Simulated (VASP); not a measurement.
# SiH8N2F6 (Fm-3m) in VASP: single point with r2SCAN

Aim: the single point of SiH8N2F6 with r2SCAN.

Program: VASP 6.6.1. These are calculated values, not measurements. Logs are shortened: lines on timing, memory, paths and dates and some standing lists are left out, and cuts for length are marked.

### Step 1. The cell of the first run

Symmetry: Fm-3m, No. 225, cubic system. Conventional cell: a = 8.145 Å, b = 8.145 Å, c = 8.145 Å, α = 90.00°, β = 90.00°, γ = 90.00°. Within 2.3 Å of Si (site symmetry m-3m) lie 6 F at 1.70 Å. F (site symmetry 4mm) has 1 Si at 1.70 Å and 4 H at 2.25 Å within 2.3 Å. N (site symmetry -43m) has 4 H at 1.02 Å within 1.4 Å. Within 1.4 Å of H (site symmetry 3m) lie 1 N at 1.02 Å.

### Step 2. Single point, r2SCAN

Contents of POSCAR:

```
SiH8N2F6
1.0
    0.0000000000      4.0725441800      4.0725441800
    4.0725441800      0.0000000000      4.0725441800
    4.0725441800      4.0725441800      0.0000000000
Si F N H
1 6 2 8
Direct
    0.0000000000      0.0000000000      0.0000000000
    0.7910786019      0.2089213981      0.2089213981
    0.2089213981      0.7910786019      0.7910786019
    0.2089213981      0.7910786019      0.2089213981
    0.7910786019      0.2089213981      0.7910786019
    0.2089213981      0.2089213981      0.7910786019
    0.7910786019      0.7910786019      0.2089213981
    0.2500000000      0.2500000000      0.2500000000
    0.7500000000      0.7500000000      0.7500000000
    0.3222171283      0.3222171283      0.3222171283
    0.6777828717      0.6777828717      0.6777828717
    0.0333486150      0.3222171283      0.3222171283
    0.9666513850      0.6777828717      0.6777828717
    0.3222171283      0.0333486150      0.3222171283
    0.6777828717      0.9666513850      0.6777828717
    0.3222171283      0.3222171283      0.0333486150
    0.6777828717      0.6777828717      0.9666513850
```

Contents of INCAR.step1:

```
PREC = Accurate
ENCUT = 520
ISMEAR = 0
SIGMA = 0.01
LREAL = Auto
LASPH = T
NELM = 80
NBANDS = 46
GGA = PE
ALGO = Normal
EDIFF = 1E-4
LWAVE = T
LCHARG = F
```

Contents of INCAR.step2:

```
PREC = Accurate
ENCUT = 520
EDIFF = 1E-6
ISMEAR = 0
SIGMA = 0.01
LREAL = Auto
LASPH = T
NELM = 80
ALGO = Normal
ISIF = 2
LWAVE = F
LCHARG = F
METAGGA = R2SCAN
LMIXTAU = T
NBANDS = 46
ISTART = 1
```

Contents of KPOINTS:

```
Automatic mesh
0
Gamma
  6 6 6
```

Potentials or basis: VASP PAW PBE potentials, release 64 (Si, F, N, H).

Run with:

```
$ cat potpaw_PBE.64/Si/POTCAR potpaw_PBE.64/F/POTCAR potpaw_PBE.64/N/POTCAR potpaw_PBE.64/H/POTCAR > POTCAR
$ cp INCAR.step1 INCAR
$ mpirun -np 1 vasp_std > vasp.out
$ cp INCAR.step2 INCAR
$ mpirun -np 1 vasp_std > vasp.out
```

OUTCAR:

```text
PREC = Accurate
   ENCUT = 520
   EDIFF = 1E-6
   ISMEAR = 0
   LREAL = Auto
   LASPH = T
   NELM = 80
   ISIF = 2
   METAGGA = R2SCAN
   ISTART = 1

 ion  position               nearest neighbor table
   1  0.000  0.000  0.000-   2 1.70   3 1.70   4 1.70   5 1.70   6 1.70   7 1.70
   2  0.791  0.209  0.209-   1 1.70
   3  0.209  0.791  0.791-   1 1.70
   4  0.209  0.791  0.209-   1 1.70
   5  0.791  0.209  0.791-   1 1.70
   6  0.209  0.209  0.791-   1 1.70
   7  0.791  0.791  0.209-   1 1.70
   8  0.250  0.250  0.250-  10 1.02  12 1.02  14 1.02  16 1.02
   9  0.750  0.750  0.750-  11 1.02  13 1.02  15 1.02  17 1.02
  10  0.322  0.322  0.322-   8 1.02
  11  0.678  0.678  0.678-   9 1.02
  12  0.033  0.322  0.322-   8 1.02
  13  0.967  0.678  0.678-   9 1.02
  14  0.322  0.033  0.322-   8 1.02
  15  0.678  0.967  0.678-   9 1.02
  16  0.322  0.322  0.033-   8 1.02
  17  0.678  0.678  0.967-   9 1.02

  LATTYP: Found a face centered cubic cell.
 ALAT       =     8.1450883600

  Lattice vectors:

 A1 = (   0.0000000000,   4.0725441800,   4.0725441800)
 A2 = (   4.0725441800,   0.0000000000,   4.0725441800)
 A3 = (   4.0725441800,   4.0725441800,   0.0000000000)

Analysis of symmetry for initial positions (statically):
=====================================================================
 Subroutine PRICEL returns:
 Original cell was already a primitive cell.

 Routine SETGRP: Setting up the symmetry group for a
 face centered cubic supercell.

 Subroutine GETGRP returns: Found 48 space group operations
 (whereof 48 operations were pure point group operations)
 out of a pool of 48 trial point group operations.

The static configuration has the point symmetry O_h .

Analysis of symmetry for dynamics (positions and initial velocities):
=====================================================================
 Subroutine PRICEL returns:
 Original cell was already a primitive cell.

 Routine SETGRP: Setting up the symmetry group for a
 face centered cubic supercell.

 Subroutine GETGRP returns: Found 48 space group operations
 (whereof 48 operations were pure point group operations)
 out of a pool of 48 trial point group operations.

The dynamic configuration has the point symmetry O_h .

 Subroutine INISYM returns: Found 48 space group operations
 (whereof 48 operations are pure point group operations),
 and found     1 'primitive' translations

----------------------------------------------------------------------------------------

                                     Primitive cell

  volume of cell :     135.0913

  direct lattice vectors                    reciprocal lattice vectors
     0.000000000  4.072544180  4.072544180    -0.122773377  0.122773377  0.122773377
     4.072544180  0.000000000  4.072544180     0.122773377 -0.122773377  0.122773377
     4.072544180  4.072544180  0.000000000     0.122773377  0.122773377 -0.122773377

  length of vectors
     5.759447213  5.759447213  5.759447213     0.212649726  0.212649726  0.212649726

  position of ions in fractional coordinates (direct lattice)
     0.000000000  0.000000000  0.000000000
     0.791078602  0.208921398  0.208921398
     0.208921398  0.791078602  0.791078602
     0.208921398  0.791078602  0.208921398
     0.791078602  0.208921398  0.791078602
     0.208921398  0.208921398  0.791078602
[... 9 lines left out ...]
     0.322217128  0.322217128  0.033348615
     0.677782872  0.677782872  0.966651385

  ion indices of the primitive-cell ions
   primitive index   ion index
                 1           1
                 2           2
                 3           3
                 4           4
                 5           5
                 6           6
[... 9 lines left out ...]
                16          16
                17          17

----------------------------------------------------------------------------------------

 KPOINTS: Automatic mesh

Automatic generation of k-mesh.
 Grid dimensions read from file:
 generate k-points for:    6    6    6

 Generating k-lattice:

  Cartesian coordinates                     Fractional coordinates (reciprocal lattice)
    -0.020462229  0.020462229  0.020462229     0.166666667  0.000000000  0.000000000
     0.020462229 -0.020462229  0.020462229     0.000000000  0.166666667  0.000000000
     0.020462229  0.020462229 -0.020462229     0.000000000  0.000000000  0.166666667

  Length of vectors
     0.035441621  0.035441621  0.035441621

  Shift w.r.t. Gamma in fractional coordinates (k-lattice)
     0.000000000  0.000000000  0.000000000

 Subroutine IBZKPT returns following result:
 ===========================================

 Found     16 irreducible k-points:

 Following reciprocal coordinates:
            Coordinates               Weight
  0.000000  0.000000  0.000000      1.000000
  0.166667  0.000000  0.000000      8.000000
  0.333333  0.000000  0.000000      8.000000
  0.500000  0.000000  0.000000      4.000000
  0.166667  0.166667  0.000000      6.000000
  0.333333  0.166667  0.000000     24.000000
[... 8 lines left out ...]
 -0.333333  0.333333  0.166667     24.000000
 -0.333333  0.500000  0.166667     12.000000
   k-points           NKPTS =     16   k-points in BZ     NKDIM =     16   number of bands    NBANDS=     46
   number of dos      NEDOS =    301   number of ions     NIONS =     17
   total plane-waves  NPLWV = 110592
   dimension x,y,z NGX =    48 NGY =   48 NGZ =   48
   dimension x,y,z NGXF=    96 NGYF=   96 NGZF=   96
   ions per type =               1   6   2   8
   NGX,Y,Z   is equivalent  to a cutoff of  13.86, 13.86, 13.86 a.u.
   NGXF,Y,Z  is equivalent  to a cutoff of  27.71, 27.71, 27.71 a.u.
 SYSTEM =  unknown system
   PREC   = accura    normal or accurate (medium, high low for compatibility)
   ISTART =      1    job   : 0-new  1-cont  2-samecut
   ICHARG =      0    charge: 1-file 2-atom 10-const
   ISPIN  =      1    spin polarized calculation?
   LNONCOLLINEAR =      F non collinear calculations
   LSORBIT =      F    spin-orbit coupling
   LASPH  =      T    aspherical Exc in radial PAW
   ENCUT  =  520.0 eV  38.22 Ry    6.18 a.u.  10.71 10.71 10.71*2*pi/ulx,y,z
   NELM   =     80;   NELMIN=  2; NELMDL=  0     # of ELM steps
   EDIFF  = 0.1E-05   stopping-criterion for ELM
   LREAL  =      T    real-space projection
   EDIFFG = 0.1E-04   stopping-criterion for IOM
   NSW    =      0    number of steps for IOM
   IBRION =     -1    ionic relax: 0-MD 1-quasi-New 2-CG
   NFREE  =      0    steps in history (QN), initial steepest desc. (CG)
   ISIF   =      2    stress and relaxation
   ISYM   =      2    0-nonsym 1-usesym 2-fastsym
   POTIM  = 0.5000    time-step for ionic-motion
   TEBEG  =    0.0;   TEEND  =   0.0 temperature during run
   PSTRESS=    0.0 pullay stress
   NELECT =      64.0000    total number of electrons
   NUPDOWN=      -1.0000    fix difference up-down
   EMIN   =  10.00;   EMAX   =-10.00  energy-range for DOS
   EFERMI =   0.00;   METHOD = LEGACY
   ISMEAR =     0;   SIGMA  =   0.01  broadening in eV -4-tet -1-fermi 0-gaus
   EFERMI_NEDOS =   21; number of points for ismear=-14 and -15
   IALGO  =     38    algorithm
   IMIX   =      4    mixing-type and parameters
     AMIX     =   0.40;   BMIX     =  1.00
     AMIX_MAG =   1.60;   BMIX_MAG =  1.00
  volume/ion in A,a.u.               =       7.95        53.63
  Fermi-wavevector in a.u.,A,eV,Ry     =   1.276220  2.411707 22.160333  1.628739
  Thomas-Fermi vector in A             =   2.408889
   LORBIT       =      0    0 simple, 1 ext, 2 COOP (PROOUT), +10 PAW based schemes
   METAGGA = R2SCAN    functional components
   LHFCALC =     F    Hartree Fock is set to
   AEXX    =    0.0000 exact exchange contribution
   IVDW    =     0    specifies the selected vdW correction
   LEPSILON=     F    determine dielectric tensor
   LRPA    =     F    only Hartree local field effects (RPA)
 non-spin polarized calculation
 Gauss-broadening in eV      SIGMA  =   0.01
  energy-cutoff  :      520.00
  volume of cell :      135.09
 maximum number of plane-waves:      3695
 NGX is ok and might be reduce to    48
   NGX = 21   NGY = 21   NGZ = 21

 number of electron      63.9999962 magnetization

 Free energy of the ion-electron system (eV)
  ---------------------------------------------------
  ext. energy  EPLUGINS =         0.00000000
  ---------------------------------------------------
  free energy    TOTEN  =      -102.54763017 eV

  energy without entropy =     -102.54763017  energy(sigma->0) =     -102.54763017

 E-fermi :  -2.3157     XC(G=0):  -9.5065

 val. band max:       -2.4490130848   @ k =   0.0000   0.0000   0.0000
 cond. band min:       5.1759226958   @ k =   0.0000   0.0000   0.0000
 fundamental gap:      7.6249357806
 Fermi energy:        -2.3156758339

 k-point     1 :       0.0000    0.0000    0.0000
  band No.  band energies     occupation
      1     -25.3673      2.00000
      2     -24.1068      2.00000
      3     -24.1068      2.00000
      4     -24.1068      2.00000
      5     -23.5891      2.00000
      6     -23.5891      2.00000
[... 36 lines left out ...]
     43      11.0924      0.00000
     44      12.6432      0.00000

 k-point     2 :       0.1667    0.0000    0.0000
  band No.  band energies     occupation
      1     -25.3549      2.00000
      2     -24.1201      2.00000
      3     -24.1035      2.00000
      4     -24.1035      2.00000
      5     -23.5929      2.00000
      6     -23.5929      2.00000
[... 36 lines left out ...]
     43      11.2696      0.00000
     44      12.8631      0.00000

 k-point     3 :       0.3333    0.0000    0.0000
  band No.  band energies     occupation
      1     -25.3298      2.00000
      2     -24.1488      2.00000
      3     -24.0977      2.00000
      4     -24.0977      2.00000
      5     -23.6013      2.00000
      6     -23.6013      2.00000
[... 600 lines left out ...]
     43      12.2800      0.00000
     44      12.3702      0.00000

 k-point    16 :      -0.3333    0.5000    0.1667
  band No.  band energies     occupation
      1     -25.3000      2.00000
      2     -24.1287      2.00000
      3     -24.1194      2.00000
      4     -24.1163      2.00000
      5     -23.6277      2.00000
      6     -23.5935      2.00000
[... 36 lines left out ...]
     43      12.3999      0.00000
     44      12.4743      0.00000
 [bands above 44 left out]

------------------------ aborting loop because EDIFF is reached ----------------------------------------

  FORCE on cell =-STRESS in cart. coord.  units (eV):
  Direction    XX          YY          ZZ          XY          YZ          ZX
  --------------------------------------------------------------------------------------
  -------------------------------------------------------------------------------------
  Total        0.2450621      0.2450621      0.2450621      0.0000000      0.0000000      0.0000000
  in kB        2.9064269      2.9064269      2.9064269      0.0000000      0.0000000      0.0000000
  external PRESSURE =       2.9064269 kB  Pullay stress =       0.0000000 kB

 VOLUME and BASIS-vectors are now :
 -----------------------------------------------------------------------------
  energy-cutoff  :      520.00
  volume of cell :      135.09
      direct lattice vectors                 reciprocal lattice vectors
     0.000000000  4.072544180  4.072544180    -0.122773377  0.122773377  0.122773377
     4.072544180  0.000000000  4.072544180     0.122773377 -0.122773377  0.122773377
     4.072544180  4.072544180  0.000000000     0.122773377  0.122773377 -0.122773377

 POSITION                                       TOTAL-FORCE (eV/Angst)
 -----------------------------------------------------------------------------------
      0.00000      0.00000      0.00000         0.000000     -0.000000      0.000000
      1.70168      4.07254      4.07254         0.132748     -0.000000      0.000000
      6.44341      4.07254      4.07254        -0.132748     -0.000000      0.000000
      4.07254      1.70168      4.07254         0.000000      0.132748      0.000000
      4.07254      6.44341      4.07254         0.000000     -0.132748      0.000000
      4.07254      4.07254      1.70168         0.000000     -0.000000      0.132748
[... 9 lines left out ...]
      1.44806      1.44806      2.62449        -0.042612     -0.042612      0.042612
      6.69703      6.69703      5.52060         0.042612      0.042612     -0.042612
 -----------------------------------------------------------------------------------
    total drift:                               -0.000000     -0.000000     -0.000000

  FREE ENERGIE OF THE ION-ELECTRON SYSTEM (eV)
  ---------------------------------------------------
  free  energy   TOTEN  =      -102.5476301663 eV

  energy  without entropy=     -102.5476301663  energy(sigma->0) =     -102.54763017
```

Wall time 5.9 min (1 thread of Intel Xeon Platinum 8488C (Sapphire Rapids), shared host); peak memory 0.37 GiB.

What came out:

```yaml
Free_energy: -102.5476 eV
Pressure: 0.3 GPa
Largest_force: 0.133 eV/Å
Band_gap_on_the_k_mesh: 7.62 eV
```

Forces on the atoms (eV/Å):
```
Si   0.000  0.000  0.000
F    0.133  0.000  0.000
F   -0.133  0.000  0.000
F    0.000  0.133  0.000
F    0.000 -0.133  0.000
F    0.000  0.000  0.133
F    0.000  0.000 -0.133
N    0.000  0.000  0.000
N    0.000  0.000  0.000
H    0.043  0.043  0.043
H   -0.043 -0.043 -0.043
H    0.043 -0.043 -0.043
H   -0.043  0.043  0.043
H   -0.043  0.043 -0.043
H    0.043 -0.043  0.043
H   -0.043 -0.043  0.043
H    0.043  0.043 -0.043
```

Caveat: the PAW data sets were made with another functional, which shifts forces and pressure a little. A k mesh can miss the band edges.
